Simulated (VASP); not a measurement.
## VASP inputs for SnC (rocksalt)

INCAR

```
LASPH = .TRUE.
EDIFFG = -5E-3
SIGMA = 0.02
NSW = 40
ISMEAR = -1
PREC = Accurate
LWAVE = .FALSE.
ENCUT = 600
LREAL = .FALSE.
NBANDS = 16
LCHARG = .FALSE.
ISIF = 3
NELM = 120
IBRION = 2
EDIFF = 1E-7
GGA = CA
```

KPOINTS

```
KPOINTS created by Atomic Simulation Environment
0
Gamma
8 8 8
0 0 0
```

POSCAR

```
Sn C
 1.0000000000000000
     0.0000000000000000    2.3940888659650459    2.3940888659650459
     2.3940888659650459    0.0000000000000000    2.3940888659650459
     2.3940888659650459    2.3940888659650459    0.0000000000000000
 Sn  C
   1   1
Cartesian
  0.0000000000000000  0.0000000000000000  0.0000000000000000
  2.3940888659650459  2.3940888659650459  2.3940888659650459
```

VASP ran with the recommended LDA PAW datasets (18 valence electrons in the cell).

Problem. Predict the results.

Solution. relaxed cell vector lengths 3.326, 3.326, 3.326 Å; relaxed cell volume 26.02 Å³.

Timing: the LDA relaxation behind this (2 atoms in its input) took 6.8 s of wall time on one MPI rank of Intel Xeon 6975P-C. The command was `mpirun -np 1 vasp_std`. The host was shared with other jobs, which can slow a run.
